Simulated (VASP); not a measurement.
The run below uses LDA (Ceperley-Alder, Perdew-Zunger), VASP's LDA PAW potentials (set 64) (plane waves; VASP).

VASP input:

### KPOINTS
```
Automatic mesh
0
Gamma
1 1 1
0 0 0
```

### POSCAR
```
Y
1
    3.7070430000     0.0000000000     0.0000000000
   -1.8535220000     3.2103940000     0.0000000000
    0.0000000000     0.0000000000     5.9832210000
Y
2
Direct
  0.3333330000   0.6666670000   0.2500000000
  0.6666670000   0.3333330000   0.7500000000
```

INCAR:
```
# general
SYSTEM   =  Y
PREC     =  Accurate
ENCUT    =  180
LREAL    =  .FALSE.
LASPH    =  .TRUE.

# electronic loop
EDIFF    =  1E-6
NELM     =  100
ALGO     =  Normal
LMAXMIX  =  4

# smearing
ISMEAR   =  0
SIGMA    =  0.136

# spin
ISPIN    =  2

# ions
ISIF     =  2

# output
LWAVE    =  .FALSE.
LCHARG   =  .FALSE.
LORBIT   =  11
```

POTCAR, in this order: Y_sv (LDA.64 set). Program: vasp_std. The INCAR's line for the spin-polarised start is left out here.

Task: What will the output report for the number of irreducible k-points (NKPTS), largest plane-wave count, number of space-group operations, FFT grid (NGX, NGY, NGZ)?

Result: 
```
Item                                           Value
--------------------------------------  ------------
number of irreducible k-points (NKPTS)             1
largest plane-wave count                         391
number of space-group operations                  24
FFT grid (NGX, NGY, NGZ)                16 × 16 × 28
```

The structure comes from a computed database's Y entry; how it stands against other phases isn't given here. The cell was not relaxed at this level. The k-mesh is coarse (spacing up to 1.96 per Å, 2π included), so energies from this run may not be converged in it; the counts above simply follow from the input. The run is one of a series of settings (ENCUT = 180, GGA removed, ISMEAR = 0, SIGMA = 0.136, KPOINTS 1×1×1 Γ-centred mesh, POTCAR Y_sv (LDA.64 set) against the base run), some of them coarse on purpose.
